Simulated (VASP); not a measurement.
VASP runs on HfB2 (space group P6/mmm) share one base input (PBEsol GGA, plane waves, VASP's PBE PAW potentials (set 64)) and change the settings named in each case.

POSCAR:
```
HfB2
3.512610
  0.9003999875   0.0000000000   0.0000000000
 -0.4501999937   0.7797691745   0.0000000000
  0.0000000000   0.0000000000   1.0000000000
Hf B
1 2
direct
  0.0000000000   0.0000000000   0.0000000000
  0.3333330000   0.6666670000   0.5000000000
  0.6666670000   0.3333330000   0.5000000000
```

**KPOINTS**
```
Automatic mesh
0
Gamma
8 8 6
0 0 0
```

**INCAR**
```
SYSTEM = HfB2
PREC = Accurate
ENCUT = 400
EDIFF = 1E-6
NELM = 100
ALGO = Normal
LREAL = .FALSE.
LASPH = .TRUE.
ISMEAR = -1
SIGMA = 0.1
GGA = PS
LMAXMIX = 6
LWAVE = .FALSE.
LCHARG = .FALSE.
ISIF = 2
```

POTCAR, in this order: Hf_pv B (PBE.64 set). Program: vasp_std.

```
change                                                                                                                                     E(σ→0) (eV/atom)  pressure (GPa)    −TS (eV)
-----------------------------------------------------------------------------------------------------------------------------------------  ----------------  --------------  ----------
base run                                                                                                                                            -9.2736          -10.05     -0.0095
EDIFF = 1E-09, ENCUT = 560, KPOINTS 11×11×9 Γ-centred mesh                                                                                          -9.2767      (withheld)  (withheld)
EDIFF = 1E-03, ENCUT = 240, KPOINTS 1×1×1 Γ-centred mesh                                                                                            -6.5570            2.61      0.0000
ENCUT = 280, KPOINTS 8×8×8 Γ-centred mesh                                                                                                           -9.2533          -12.49     -0.0104
ENCUT = 320, GGA removed, ISMEAR = 0, SIGMA = 0.136, KPOINTS 2×2×2 Γ-centred mesh shifted by (0.5, 0.5, 0.5), POTCAR Hf_pv B (LDA.64 set)           -9.7348          -16.27      0.0000
ENCUT = 240, GGA removed, ISMEAR = 1, SIGMA = 0.136, KPOINTS 3×3×3 Γ-centred mesh, POTCAR Hf_pv B (LDA.64 set)                                      -9.5734          -21.54     -0.0045
ENCUT = 200, GGA removed, ISMEAR = 0, SIGMA = 0.5, KPOINTS 8×8×8 Γ-centred mesh, POTCAR Hf_pv B (LDA.64 set)                                        -9.4753          -27.53     -0.0380
```

Complete the blanks.

- EDIFF = 1E-09, ENCUT = 560, KPOINTS 11×11×9 Γ-centred mesh, pressure (GPa): -10.08
- EDIFF = 1E-09, ENCUT = 560, KPOINTS 11×11×9 Γ-centred mesh, −TS (eV): -0.0064

Energies of different potentials or functionals have different zeros.  Unless said otherwise, spin-orbit coupling is left out, though it shifts the bands of the heavy elements here. At cutoffs of 200 to 280 eV the pressures carry a large Pulay error, and meshes of 1×1×1 to 3×3×3 are too coarse for this metal, so those rows show the effect of poor settings, not properties of HfB2.

Left out are runs that ran out of time, are held back, or changed the cell or the kind of run, fixed moments of cells without a moment, rows past the twelfth, gaps on odd meshes, pressures of charged cells and columns that move by less than the noise.

The structure comes from a computed database's HfB2 entry; how it stands against other phases isn't given here. The cell was not relaxed at this level, its lattice was scaled by up to 2.5 %.
